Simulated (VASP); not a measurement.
Method: PBE GGA with D3 dispersion (Becke-Johnson damping), VASP's PBE PAW potentials (set 64) (plane waves; VASP 6.6.1).

The input files of a VASP run:

### POSCAR
```
WS2 on Ag
1
    8.3341170000     0.0000000000     0.0000000000
   -4.1670580000     7.2175570000     0.0000000000
    0.0000000000     0.0000000000    28.1380080000
Ag W S
36 7 14
Direct
  0.9998856418   0.9998250997   0.2643954902
  0.2222933580   0.1110205269   0.3510119870
  0.1111110000   0.2222220000   0.4359120447
  0.0028977191   0.0001898590   0.5216150919
  0.9999394579   0.3334473582   0.2643954902
  0.2223124731   0.4446058312   0.3510119870
  0.1108853762   0.5555728684   0.4362721357
  0.9972921399   0.3304352809   0.5216150919
  0.9999291601   0.6667036808   0.2639850204
  0.2218557417   0.7776760368   0.3506791464
  0.1111666879   0.8883868338   0.4362422333
  0.0005435138   0.6648332188   0.5234873389
  0.3334412059   0.9999948797   0.2639106713
  0.5558202949   0.1114772583   0.3506791464
  0.4446864921   0.2224476238   0.4362721357
  0.3341563068   0.0003514059   0.5213276513
  0.3335079003   0.3333935421   0.2643954902
  0.5561685678   0.4446426200   0.3512911302
  0.4449461662   0.5561138541   0.4362422333
  0.3331431410   0.3360408601   0.5216150919
  0.3333381203   0.6667803262   0.2639106713
  0.5556579632   0.7775137051   0.3506791464
  0.4444440000   0.8888890000   0.4354278890
  0.3329815941   0.6671389010   0.5213276513
  0.6665536738   0.9998917941   0.2639106713
  0.8887271688   0.1110396420   0.3510119870
  0.7772201459   0.2221663121   0.4362422333
  0.6661950990   0.9991766932   0.5213276513
  0.6667745208   0.3334038399   0.2639850204
  0.8886903800   0.4448579476   0.3512911302
  0.7777780000   0.5555560000   0.4378568550
  0.6642897050   0.3327894862   0.5234873389
  0.6666303192   0.6665594792   0.2639850204
  0.8884750524   0.7771654322   0.3512911302
  0.7777611316   0.8886465079   0.4362721357
  0.6685007812   0.6690442950   0.5234873389
  0.3493485005   0.2696104215   0.6756805593
  0.4917044202   0.6981355799   0.6759000584
  0.6351984201   0.1269028403   0.6759000584
  0.7777780000   0.5555560000   0.6759861285
  0.9202619210   0.9839844995   0.6756805593
  0.0637225785   0.4130710790   0.6756805593
  0.2064301597   0.8416285798   0.6759000584
  0.3013136199   0.4598085496   0.7318129482
  0.3018880896   0.4605475724   0.6195219827
  0.4444440000   0.8888890000   0.7319870391
  0.4444440000   0.8888890000   0.6195985647
  0.5870625509   0.3171418341   0.7318977492
  0.5889376921   0.3175955321   0.6196976318
  0.7300802833   0.7462714491   0.7318977492
  0.7286588399   0.7443963079   0.6196976318
  0.8735244504   0.1748380703   0.7318129482
  0.8727854276   0.1746735172   0.6195219827
  0.0161911659   0.6032537167   0.7318977492
  0.0157374679   0.6046751601   0.6196976318
  0.1584949297   0.0320193801   0.7318129482
  0.1586594828   0.0314449104   0.6195219827
```

### KPOINTS
```
kpoints
0
G
  4 4 1
0 0 0
```

**INCAR**
```
# general
SYSTEM   =  WS2 on Ag
PREC     =  Normal
ENCUT    =  350
LREAL    =  Auto
LASPH    =  T
SYMPREC  =  1E-4

# electronic loop
EDIFF    =  1E-6
NELM     =  100
NELMIN   =  4
ALGO     =  Normal
LMAXMIX  =  6

# smearing
ISMEAR   =  1
SIGMA    =  0.1

# functional
GGA      =  PE
IVDW     =  12

# output
LWAVE    =  F
LCHARG   =  F
LORBIT   =  11
LVHAR    =  T

# other
LDIPOL   =  T
IDIPOL   =  3
DIPOL    =  0.5 0.5 0.5
```

POTCAR, in this order: Ag W S (PBE.64 set). Program: vasp_std. Read from the step before: WAVECAR.

The run wrote:

OUTCAR:
```
 ion  position               nearest neighbor table
   1  1.000  1.000  0.264-   9 2.78  33 2.78  25 2.78  13 2.78   5 2.78  17 2.78  26 2.92   2 2.92
                            34 2.93
   2  0.222  0.111  0.351-  10 2.78  14 2.78   6 2.78  26 2.78  18 2.78  34 2.78   3 2.88  15 2.89
                            11 2.89  17 2.92   1 2.92  13 2.93
   3  0.111  0.222  0.436-  15 2.78  35 2.78   7 2.78  11 2.78  27 2.78  19 2.78   2 2.88   6 2.88
                            26 2.88   8 2.90   4 2.90  20 2.90
   4  0.003  0.000  0.522-  16 2.76  36 2.77   8 2.78  20 2.78  12 2.79  28 2.80  11 2.88   3 2.90
                            35 2.90  57 3.00
   5  1.000  0.333  0.264-  29 2.78   9 2.78  21 2.78  25 2.78   1 2.78  17 2.78   6 2.92  26 2.92
                            30 2.93
   6  0.222  0.445  0.351-  22 2.78  10 2.78   2 2.78  26 2.78  30 2.78  18 2.78   3 2.88   7 2.89
                            19 2.89   5 2.92  17 2.92  21 2.93
   7  0.111  0.556  0.436-  11 2.77  31 2.78  23 2.78   3 2.78  27 2.78  19 2.78  30 2.88  24 2.88
                             6 2.89  10 2.89   8 2.90  12 2.92
   8  0.997  0.330  0.522-  28 2.76  12 2.77   4 2.78  20 2.78  32 2.79  24 2.80  27 2.88   3 2.90
                             7 2.90  53 3.00
   9  1.000  0.667  0.264-   1 2.78  33 2.78  29 2.78   5 2.78  21 2.78  13 2.78  10 2.92  30 2.93
                            34 2.93
  10  0.222  0.778  0.351-  30 2.78   2 2.78  34 2.78   6 2.78  14 2.78  22 2.78  23 2.88  11 2.89
                             7 2.89   9 2.92  13 2.92  21 2.92
  11  0.111  0.888  0.436-   7 2.77  23 2.78  31 2.78  35 2.78  15 2.78   3 2.78   4 2.88  34 2.88
                            16 2.88   2 2.89  10 2.89  12 2.94
  12  0.001  0.665  0.523-  24 2.76  55 2.77   8 2.77  36 2.78  32 2.79   4 2.79  16 2.79  31 2.90
                             7 2.92  11 2.94
...
```

File OSZICAR:
```
       N       E                     dE             d eps       ncg     rms          rms(c)
DAV:   1    -0.255593323089E+03   -0.25559E+03   -0.54248E-03  3631   0.564E-01    0.241E-01
DAV:   2    -0.255694204231E+03   -0.10088E+00   -0.21801E-01  3758   0.331E+00    0.132E+00
DAV:   3    -0.255589377004E+03    0.10483E+00   -0.10650E-01  3717   0.262E+00    0.856E-02
DAV:   4    -0.255589266781E+03    0.11022E-03   -0.18587E-03  2751   0.149E-01    0.289E-02
DAV:   5    -0.255589273998E+03   -0.72174E-05   -0.31218E-04  2768   0.403E-02    0.170E-02
DAV:   6    -0.255589269584E+03    0.44139E-05   -0.17992E-05  2792   0.195E-02    0.952E-03
DAV:   7    -0.255589265811E+03    0.37730E-05   -0.37823E-06  2031   0.127E-02    0.429E-03
DAV:   8    -0.255589266269E+03   -0.45815E-06   -0.31394E-06  2175   0.622E-03
   1 F= -.28291296E+03 E0= -.28291373E+03  d E =0.229844E-02
```

**OUTCAR**
```
------------------------ aborting loop because EDIFF is reached ----------------------------------------
 Edisp (eV)  -27.32369
  FORCE on cell =-STRESS in cart. coord.  units (eV):
  Direction    XX          YY          ZZ          XY          YZ          ZX
  --------------------------------------------------------------------------------------
  Total      26.49907    26.49907    -7.79787     0.00000    -0.00000     0.00000
  in kB      25.08407    25.08407    -7.38148     0.00000    -0.00000     0.00000
  external pressure =       14.26 kB  Pullay stress =        0.00 kB
  volume of cell :     1692.56
      direct lattice vectors                 reciprocal lattice vectors
     8.334117000  0.000000000  0.000000000     0.119988716  0.069275510  0.000000000
    -4.167058000  7.217557000  0.000000000     0.000000000  0.138551036  0.000000000
     0.000000000  0.000000000 28.138008000     0.000000000  0.000000000  0.035539118
 POSITION                                       TOTAL-FORCE (eV/Angst)
 -----------------------------------------------------------------------------------
      4.16683      7.21629      7.43956         0.000055     -0.000768      0.017904
      1.38999      0.80130      9.87678        -0.000956      0.000349     -0.001165
      0.00000      1.60390     12.26570         0.000000     -0.000000      0.012068
      0.02336      0.00137     14.67721         0.001710     -0.005193     -0.024838
      6.94412      2.40668      7.43956        -0.000692      0.000336      0.017904
      0.00008      3.20897      9.87678         0.000176     -0.001002     -0.001165
     -1.39097      4.00988     12.27583         0.000094      0.001946      0.012615
      6.93461      2.38494     14.67721        -0.005352      0.001115     -0.024838
      5.55533      4.81197      7.42801        -0.001362     -0.000543      0.030724
     -1.39165      5.61292      9.86741         0.000340      0.001245     -0.010746
     -2.77548      6.41198     12.27499        -0.000836     -0.000262      0.009985
     -2.76587      4.79847     14.72989         0.000484     -0.006063     -0.019623
     -1.38810      7.21752      7.42592         0.000557      0.001195      0.028352
      4.16774      0.80459      9.86741         0.000908     -0.000917     -0.010746
      2.77912      1.60553     12.27583         0.001639     -0.001054      0.012615
      2.78343      0.00254     14.66912        -0.004572     -0.002073     -0.015525
      1.39022      2.40629      7.43956         0.000637      0.000432      0.017904
      2.78232      3.20923      9.88463         0.000638     -0.002410      0.001486
      1.39087      4.01378     12.27499         0.000645     -0.000593      0.009985
      1.37615      2.42539     14.67721         0.003642      0.004077     -0.024838
     -0.00043      4.81253      7.42592        -0.001313     -0.000115      0.028352
      1.39097      5.61175      9.86741        -0.001248     -0.000328     -0.010746
     -0.00000      6.41561     12.25207        -0.000000     -0.000000      0.018433
     -0.00490      4.81511     14.66912         0.004082     -0.002923     -0.015525
      1.38853      7.21678      7.42592         0.000756     -0.001080      0.028352
      6.94405      0.80143      9.87678         0.000780      0.000654     -0.001165
      5.55166      1.60350     12.27499         0.000191      0.000855      0.009985
      1.38852      7.21161     14.66912         0.000490      0.004996     -0.015525
      4.16766      2.40636      7.42801         0.000210      0.001451      0.030724
      5.55270      3.21079      9.88463         0.001769      0.001757      0.001486
      4.16706      4.00976     12.32042         0.000000     -0.000000      0.007057
      4.14952      2.40193     14.72989        -0.005492      0.002613     -0.019623
      2.77818      4.81093      7.42801         0.001152     -0.000908      0.030724
      4.16616      5.60924      9.88463        -0.002406      0.000653      0.001486
      2.77891      6.41386     12.27583        -0.001733     -0.000892      0.012615
      2.78342      4.82887     14.72989         0.005009      0.003450     -0.019623
      1.78803      1.94593     19.01230        -0.002608      0.010390     -0.007571
      1.18875      5.03883     19.01848        -0.009758      0.012114     -0.020141
      4.76501      0.91593     19.01848        -0.005612     -0.014507     -0.020141
      4.16706      4.00976     19.02090         0.000000     -0.000000     -0.026072
      3.56925      7.10196     19.01230         0.010302     -0.002936     -0.007571
     -1.19022      2.98136     19.01230        -0.007694     -0.007453     -0.007571
     -1.78670      6.07450     19.01848         0.015370      0.002394     -0.020141
      0.59513      3.31869     20.59176         0.004516     -0.008612      0.002110
      0.59684      3.32403     17.43211         0.002148     -0.006872     -0.013770
     -0.00000      6.41561     20.59666         0.000000      0.000000      0.003401
     -0.00000      6.41561     17.43427        -0.000000     -0.000000      0.000982
      3.57110      2.28899     20.59414        -0.002104      0.000831      0.016865
      3.58484      2.29226     17.43706        -0.006061     -0.001637     -0.011952
      2.97482      5.38626     20.59414         0.001771      0.001406      0.016865
      2.97079      5.37272     17.43706         0.001613      0.006067     -0.011952
      6.55149      1.26190     20.59176         0.005200      0.008217      0.002110
      6.54602      1.26072     17.43211         0.004877      0.005296     -0.013770
     -2.37885      4.35402     20.59414         0.000332     -0.002237      0.016865
     -2.38856      4.36428     17.43706         0.004448     -0.004430     -0.011952
      1.18749      0.23110     20.59176        -0.009717      0.000395      0.002110
      1.19125      0.22696     17.43211        -0.007025      0.001576     -0.013770
 -----------------------------------------------------------------------------------
    total drift:                                0.000001     -0.023920     -0.158690
  FREE ENERGIE OF THE ION-ELECTRON SYSTEM (eV)
  ---------------------------------------------------
  free  energy   TOTEN  =      -282.9129590992 eV

  energy  without entropy=     -282.9152575381  energy(sigma->0) =     -282.91372525

 total charge

# of ion       s       p       d       tot
------------------------------------------
    1        0.447   0.260   9.171   9.878
    2        0.438   0.331   9.168   9.937
    3        0.443   0.336   9.169   9.947
    4        0.449   0.277   9.178   9.904
    5        0.447   0.260   9.171   9.878
    6        0.438   0.331   9.168   9.937
    7        0.440   0.336   9.169   9.945
    8        0.449   0.277   9.178   9.904
    9        0.448   0.259   9.172   9.878
   10        0.439   0.331   9.168   9.938
   11        0.440   0.336   9.169   9.946
   12        0.445   0.293   9.167   9.905
   13        0.448   0.260   9.171   9.878
   14        0.439   0.331   9.168   9.938
   15        0.440   0.336   9.169   9.945
   16        0.451   0.276   9.179   9.905
   17        0.447   0.260   9.171   9.878
   18        0.440   0.329   9.169   9.937
   19        0.440   0.336   9.169   9.946
   20        0.449   0.277   9.178   9.904
   21        0.448   0.260   9.171   9.878
   22        0.439   0.331   9.168   9.938
   23        0.441   0.339   9.169   9.949
   24        0.451   0.276   9.179   9.905
   25        0.448   0.260   9.171   9.878
   26        0.438   0.331   9.168   9.937
...
```
(Selected blocks of OUTCAR.)

The cell is a stack of two materials on one in-plane lattice: a single WS2 layer on four layers of silver. The silver is squeezed in plane to fit the WS2 (Ag–Ag 2.78 Å within the layers, about 2.9 Å between them), so the energy and the in-plane stress include this strain and aren't those of a relaxed silver surface.
